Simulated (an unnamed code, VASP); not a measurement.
# Cross-check of Si2MoN4 between VASP and the unnamed code, part 2 of 2

One calculation is typed for both programs; each brings its own data sets. How far apart do they land? The cell is taken from a series of runs on this material, whose earlier steps may have relaxed, scaled, displaced or heated it; both programs get it as it stands.

VASP 6.6.1 and the unnamed code.

So far: The structure; VASP: single point, PBEsol, spin-orbit coupling.

### 3. The unnamed code: single point, PBEsol, spin-orbit coupling

Level of this step: the unnamed code beside VASP: Kohn-Sham DFT, plane waves, PBEsol, spin-orbit coupling (unnamed code).

The unnamed code runs on its fully relativistic PAW (standard-fr) files.

The same cell, functional and mesh now go to the unnamed code, which takes its cutoff from its data sets.

input.yaml

```yaml
crystal:
  lattice:
    - [2.8791578007, 0.0, 0.0]
    - [-1.4395789003, 2.4934237969, 0.0]
    - [0.0, 0.0, 56.4]
  atoms:
    - { symbol: Mo, position: [0.0, 0.0, 0.41474025] }
    - { symbol: "N", position: [0.3333333333, 0.6666666667, 0.4365931305] }
    - { symbol: "N", position: [0.3333333333, 0.6666666667, 0.3928692636] }
    - { symbol: Si, position: [0.3333333333, 0.6666666667, 0.4673304394] }
    - { symbol: Si, position: [0.3333333333, 0.6666666667, 0.3621036953] }
    - { symbol: "N", position: [0.6666666667, 0.3333333333, 0.4762082946] }
    - { symbol: "N", position: [0.6666666667, 0.3333333333, 0.3530384025] }
    - { symbol: Mo, position: [0.0, 0.0, 0.58525975] }
    - { symbol: "N", position: [0.6666666667, 0.3333333333, 0.6071307364] }
    - { symbol: "N", position: [0.6666666667, 0.3333333333, 0.5634068695] }
    - { symbol: Si, position: [0.6666666667, 0.3333333333, 0.6378963047] }
    - { symbol: Si, position: [0.6666666667, 0.3333333333, 0.5326695606] }
    - { symbol: "N", position: [0.3333333333, 0.6666666667, 0.6469615975] }
    - { symbol: "N", position: [0.3333333333, 0.6666666667, 0.5237917054] }
  periodic: [true, true, false]
kpoints:
  mp_grid: { grid: [9, 9, 1] }
  band_path:
    path: [[0.0, 0.0, 0.0], [0.5, 0.0, 0.0], [0.3333333333, 0.3333333333, 0.0]]
    npoints: 1
hamiltonian:
  xc: pbesol
scf:
  occupations: { method: fixed }
  n_extra_bands: 16
magnetization:
  noncollinear: true
  spin_orbit: true
output:
  eigenvalues: true
  forces: true
  stress: true
  write_density: true
  write_potential: true
  elf: true
  volumetric_format: npy
```

On the command line:

```
dft run input.yaml --threads 4 --pin off --max-ram 17510MiB --backend cpu --events-out ev --progress --plain --runs-dir out
```

Numbers of over 12 decimals in the logs are rounded to 6 here.

What it wrote:

```text
scf.n_extra_bands = 16 over 84 filled bands (N_el = 84.0): the run solves 100 bands
Engine: dft, aarch64-unknown-linux-gnu
Pseudopotentials: kind: paw_fr
Pseudopotential: Mo, paw_fr, valence charge 14, recommended cutoff 420 eV (normal), Mo.paw#standard-fr
Pseudopotential: N, paw_fr, valence charge 5, recommended cutoff 420 eV (normal), N.paw#standard-fr
Pseudopotential: Si, paw_fr, valence charge 4, recommended cutoff 420 eV (normal), Si.paw#standard-fr
Functional definition: PBEsol
  exchange = pbesol_x
  correlation = pbesol_c
non-collinear run that drives no moment, with spin-orbit: no starting moment large enough to seed its density (crystal.atoms[].spin), no starting occupations that ask for one, no magnetisation constraint and no magnetic field, so the semilocal B_xc is pinned to zero
Crystal: 14 atoms, lattice volume = 404.893 Å³
Basis set: ecut = 420 eV, 7917 PW (Γ), exchange–correlation on 40×40×768 points (8 copies of the dense FFT grid, shifted against one another)
Bands: 100, of which v1, the nominal top of the filled ones, is band 84 counted from 1 (83 counted from 0)
Symmetry: 12 space group operations + 12 with time reversal
Magnetic group: BNS 164.86 (UNI 1316), of the structure as read, at distance tolerance 7.4e-5 Å
k-points: 12 of 81
Projection manifold: j_resolved (fully-relativistic pseudo-atomic orbitals)
Non-local potential: Mo, projectors of the file, l = 0: 3, l = 1: 4, l = 2: 4, l = 3: 2
Non-local potential: N, projectors of the file, l = 0: 2, l = 1: 4, l = 2: 2
Non-local potential: Si, projectors of the file, l = 0: 2, l = 1: 4, l = 2: 4
PAW form: soft (Blöchl's): semilocal exchange-correlation on the pseudo side does not see the compensation charge
PAW frozen core: Mo, regenerated for the run's functional, and the local potential with it (the file was generated under x = pbe(κ = 0.804, μ = 0.219515), c = pbe(β = 0.066725))
PAW frozen core: N, regenerated for the run's functional, and the local potential with it (the file was generated under x = pbe(κ = 0.804, μ = 0.219515), c = pbe(β = 0.066725))
PAW frozen core: Si, regenerated for the run's functional, and the local potential with it (the file was generated under x = pbe(κ = 0.804, μ = 0.219515), c = pbe(β = 0.066725))
PAW one-centre angular grid: Mo, 590 points (default); XC on 64 Gauss nodes
PAW one-centre angular grid: N, 110 points (default); XC on 64 Gauss nodes
PAW one-centre angular grid: Si, 110 points (default); XC on 64 Gauss nodes
Initial density: superposition of atomic densities (neutral atoms: chi_scale 0, normalization atom)
Initial wavefunctions: pseudopotential atomic-orbital guess
Functional: x = pbesol(κ = 0.804, μ = 0.123457), c = pbesol(β = 0.046)
SCF iter   1: F=—  HF=-15344.333863 eV  |F-HF|=—  |Δ(HF+E_count)|=         —  Δρ=1.19e-1  dr2=6.72e1  dr2_m=0.00e0 (ungated)  ethr=3.10e-3  |M|=0.00e0 ∫|m|=0.00e0 μB  |m|>n=0.0e0 m-floor=0.0e0 τ_xc=0.0e0  β_m=0.30  ⟨swp⟩=8.0  Hψ=4314  notcnv=0  defer=136
preconditioner: auto → Resta (q_TF=auto, 2.099 Å⁻¹)  ε∞=2.4  [insulator: Δε(μ)=1.999 eV  Ē_g=13.082 eV  n_scr=36 (ndim 8)  ℏωp=15.2 eV  f_vac=0.643  ε∞_Penn≈2.4  vacuum switching on, ρ_ref=1.2e-2 e/Å³]
spin=Noncollinear: Resta preconditioning applied to the charge; magnetization (m_x, m_y, m_z) channels mix plain (no charge-response kernel on spin).
SCF iter   2: F=—  HF=-15327.877912 eV  |F-HF|=—  |Δ(HF+E_count)|=    1.65e1  Δρ=4.06e-2  dr2=6.38e0  dr2_m=0.00e0 (ungated)  ethr=3.10e-3  |M|=0.00e0 ∫|m|=0.00e0 μB  |m|>n=0.0e0 m-floor=0.0e0 τ_xc=0.0e0  β_m=0.35  ⟨swp⟩=6.4  Hψ=2135  notcnv=0  defer=126
SCF iter   3: F=—  HF=-15326.312767 eV  |F-HF|=—  |Δ(HF+E_count)|=    1.57e0  Δρ=2.18e-2  dr2=1.19e0  dr2_m=0.00e0 (ungated)  ethr=3.10e-3  |M|=0.00e0 ∫|m|=0.00e0 μB  |m|>n=0.0e0 m-floor=0.0e0 τ_xc=0.0e0  β_m=0.51  ⟨swp⟩=3.2  Hψ=1372  notcnv=0  defer=132
SCF iter   4: F=—  HF=-15326.078281 eV  |F-HF|=—  |Δ(HF+E_count)|=   2.34e-1  Δρ=6.59e-3  dr2=1.02e-1  dr2_m=0.00e0 (ungated)  ethr=1.41e-3  |M|=0.00e0 ∫|m|=0.00e0 μB  |m|>n=0.0e0 m-floor=0.0e0 τ_xc=0.0e0  β_m=0.59  ⟨swp⟩=4.0  Hψ=1188  notcnv=0  defer=142
SCF iter   5: F=—  HF=-15326.072007 eV  |F-HF|=—  |Δ(HF+E_count)|=   6.27e-3  Δρ=1.75e-3  dr2=2.99e-2  dr2_m=0.00e0 (ungated)  ethr=1.22e-4  |M|=0.00e0 ∫|m|=0.00e0 μB  |m|>n=0.0e0 m-floor=0.0e0 τ_xc=0.0e0  β_m=0.52  ⟨swp⟩=5.6  Hψ=1601  notcnv=0  defer=144
SCF iter   6: F=—  HF=-15326.069512 eV  |F-HF|=—  |Δ(HF+E_count)|=   2.49e-3  Δρ=7.67e-4  dr2=7.23e-3  dr2_m=0.00e0 (ungated)  ethr=3.56e-5  |M|=0.00e0 ∫|m|=0.00e0 μB  |m|>n=0.0e0 m-floor=0.0e0 τ_xc=0.0e0  β_m=0.45  ⟨swp⟩=4.7  Hψ=1126  notcnv=0  defer=144
[...]
SCF converged after 12 iterations
Magnetization: |M| = 0.0000 μB,  M = (+0.0000, +0.0000, +0.0000) μB
Absolute magnetization: 0.0000 μB (∫|m|)
  site 0: m = (+0.0000, +0.0000, +0.0000) μB, |m| = 0.0000 μB  (R = 0.85 Å)
  site 1: m = (+0.0000, +0.0000, +0.0000) μB, |m| = 0.0000 μB  (R = 0.72 Å)
  site 2: m = (+0.0000, +0.0000, +0.0000) μB, |m| = 0.0000 μB  (R = 0.72 Å)
  site 3: m = (+0.0000, +0.0000, +0.0000) μB, |m| = 0.0000 μB  (R = 0.72 Å)
  site 4: m = (+0.0000, +0.0000, +0.0000) μB, |m| = 0.0000 μB  (R = 0.72 Å)
  site 5: m = (+0.0000, +0.0000, +0.0000) μB, |m| = 0.0000 μB  (R = 0.72 Å)
  site 6: m = (+0.0000, +0.0000, +0.0000) μB, |m| = 0.0000 μB  (R = 0.72 Å)
  site 7: m = (+0.0000, +0.0000, +0.0000) μB, |m| = 0.0000 μB  (R = 0.85 Å)
  site 8: m = (+0.0000, +0.0000, +0.0000) μB, |m| = 0.0000 μB  (R = 0.72 Å)
  site 9: m = (+0.0000, +0.0000, +0.0000) μB, |m| = 0.0000 μB  (R = 0.72 Å)
  site 10: m = (+0.0000, +0.0000, +0.0000) μB, |m| = 0.0000 μB  (R = 0.72 Å)
  site 11: m = (+0.0000, +0.0000, +0.0000) μB, |m| = 0.0000 μB  (R = 0.72 Å)
  site 12: m = (+0.0000, +0.0000, +0.0000) μB, |m| = 0.0000 μB  (R = 0.72 Å)
  site 13: m = (+0.0000, +0.0000, +0.0000) μB, |m| = 0.0000 μB  (R = 0.72 Å)
Free energy (F): -15326.069601 eV
Harris-Foulkes:  -15326.069601 eV  (|F-HF|=3.41e-8)
Internal energy: -15326.069601 eV  (E = F + TS)
E sigma→0 (E₀):  -15326.069601 eV
Fermi energy:    -5.322427 eV
--- Per-component energies (eV) ---
  E_band       = -1639.256027
  E_kinetic    = 2133.363121
  E_local      = -714308.817122  (includes V_loc(G=0)·N_el)
  E_nonlocal   = 748.895304
  E_hartree    = 355755.924452
  E_xc         = -1072.599075
  E_vxc        = -1269.492902  (∫ρ·V_xc dr)
  E_paw        = -9266.920491  (= ΣΔE_a)
  E_vpaw       = -454.993268  (= ΣTr[D̂ρ^β])
  E_aug_tail   = 0.000954  (compensation charges beyond the density's cutoff)
  E_ewald      = 350683.311273
  E_core_change = 0.771983  (= ΣΔE_core)
  E_smearing   = -0.000000  (= −TS)
  E_closure    = -0.000000  (closes the sum)
  Σ components = -15326.069601   (vs F -15326.069601, Δ=0.00e0)
--- Forces (eV/Å), atoms counted from 1 ---
  atom   1  Mo    -0.00000000     0.00000000    -0.03273754
  atom   2  N     -0.00000000     0.00000000     0.00693266
  atom   3  N     -0.00000000     0.00000000    -0.02260881
  atom   4  Si    -0.00000000     0.00000000     0.00185397
  atom   5  Si    -0.00000000     0.00000000    -0.08956070
  atom   6  N      0.00000000    -0.00000000     0.00461231
  atom   7  N      0.00000000     0.00000000    -0.03788071
  atom   8  Mo     0.00000000    -0.00000000     0.03273754
  atom   9  N      0.00000000    -0.00000000     0.02260881
  atom  10  N      0.00000000    -0.00000000    -0.00693266
  atom  11  Si     0.00000000     0.00000000     0.08956070
  atom  12  Si     0.00000000    -0.00000000    -0.00185397
  atom  13  N     -0.00000000     0.00000000     0.03788071
  atom  14  N     -0.00000000     0.00000000    -0.00461231
  max |Σ_I F_I| component: 5.55e-17 eV/Å
--- 2D stress c σ (N/m, compression-positive) ---
        7.350680       0.000000       0.000000
        0.000000       7.350680       0.000000
        0.000000       0.000000       0.000000
  P = ½ c Tr σ = 7.3507 N/m
--- Band table (eV; the first three rows and the last of 12) ---
  k-point 0: bands = [... 80 lower, -5.4448, -5.4448, -5.3224, -5.3224, -2.6064, -2.6064, -2.6053, -2.6053, ... 12 higher]
  k-point 1: bands = [... 80 lower, -5.6955, -5.6955, -5.6432, -5.6432, -2.7684, -2.7684, -2.6970, -2.6970, ... 12 higher]
  k-point 2: bands = [... 80 lower, -6.4367, -6.4367, -6.4156, -6.4156, -2.7178, -2.7178, -2.6799, -2.6799, ... 12 higher]
  k-point 11: bands = [... 80 lower, -5.8517, -5.8517, -5.7230, -5.7230, -3.6474, -3.6474, -3.6447, -3.6447, ... 12 higher]
```

Run time: 96 s. Hardware: 4 threads of Arm Neoverse V1, shared host; peak memory 2.8 GiB.

### 4. Differences

Known differences besides the potentials themselves: spin-orbit coupling enters by fully relativistic files in the unnamed code and inside the spheres in VASP; fixed occupations in the unnamed code, narrow Gaussian smearing in VASP; the unnamed code cuts the interaction across the vacuum, VASP repeats the sheet with a dipole correction (LDIPOL); the cutoff is 420 eV in the unnamed code and 520 eV in VASP; the unnamed code makes its cores anew for this functional, VASP keeps those of its PBE data sets. Total energies have different zeros and are not compared.

Compared:

```
              quantity  unnamed  VASP  difference
gap on the k mesh (eV)   1.675  1.676      -0.001
```

Forces on 8 of the 14 atoms, those with the largest forces and the largest differences (eV/Å; atoms numbered as in POSCAR):

```
atom       unnamed x, y, z          VASP x, y, z
 Mo2   0.000, 0.000, 0.033   0.000, 0.000, 0.033
  N4  0.000, 0.000, -0.023  0.000, 0.000, -0.035
  N6  0.000, 0.000, -0.038  0.000, 0.000, -0.042
  N7   0.000, 0.000, 0.023   0.000, 0.000, 0.035
  N9   0.000, 0.000, 0.038   0.000, 0.000, 0.042
Si11   0.000, 0.000, 0.002   0.000, 0.000, 0.025
Si12  0.000, 0.000, -0.090  0.000, 0.000, -0.113
Si13   0.000, 0.000, 0.090   0.000, 0.000, 0.113
```

The forces differ by 8.2 meV/Å r.m.s., which is 28.2 % of the r.m.s. force of 0.029 eV/Å (both taken over all components). A gap on the mesh is an upper bound, since the band edges may lie between its points. Where the cell holds vacuum, a pressure given here is an average over it and none of the material.

### 5. Summary of results

| Item | Value |
| --- | --- |
| difference in gap on the k mesh (single point, PBEsol, spin-orbit coupling) | -0.0014 eV |
| r.m.s. force difference (single point, PBEsol, spin-orbit coupling) | 8.2 meV/Å |

The r.m.s. force difference is 8.2 meV/Å (single point, PBEsol, spin-orbit coupling), within the 12 meV/Å picked in this series as the mark of a large difference. How closely two codes agree says nothing of how well the functional describes the real material.

[Lines on the potential files, build, host, timing and source positions are cut from VASP's logs without a mark.]

[Logs are printed without paths, hosts, clocks, repeated set-up lines and the standing remarks that a program may print on its own settings, such as how far it seeks lower states.]

[Hosts, paths, dates, database ids (printed as entryN), source tags and the programs' standing remarks are cut or masked in the printed files.]

[VASP runs that did not converge can be left out without a line of their own.]
